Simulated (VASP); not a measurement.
Energy against volume of MnAs (NiAs type). Level of theory: PBE GGA with D3 dispersion (zero damping), VASP's PBE PAW potentials (set 64) (plane waves; VASP). Numerical set-up: 520 eV cut-off, 10×10×6 Γ-centred mesh, first-order Methfessel-Paxton smearing of 0.10 eV, potentials Mn_pv As.

Shape and ions are relaxed at each volume.

| V (Å³/atom) | E (eV/atom) |
|---|---|
| 14.923 | -7.34772 |
| 15.385 | -7.35013 |
| 15.847 | -7.34506 |
| 16.308 | -7.33495 |

Question: Fit these four points and predict the energy of the run at 14.462 Å³/atom.

Answer: A cubic in V^(−2/3), the third-order Birch-Murnaghan form, passes through the four points with V0 = 15.28 Å³/atom and B0 = 93 GPa, and gives -7.3348 eV/atom there. The run gave -7.3371 eV/atom, -2.3 meV/atom from the fit; all five points give B0 = 83 GPa.

The compound is MnAs in the NiAs type structure. It was relaxed first, which changed the volume by -11 %.
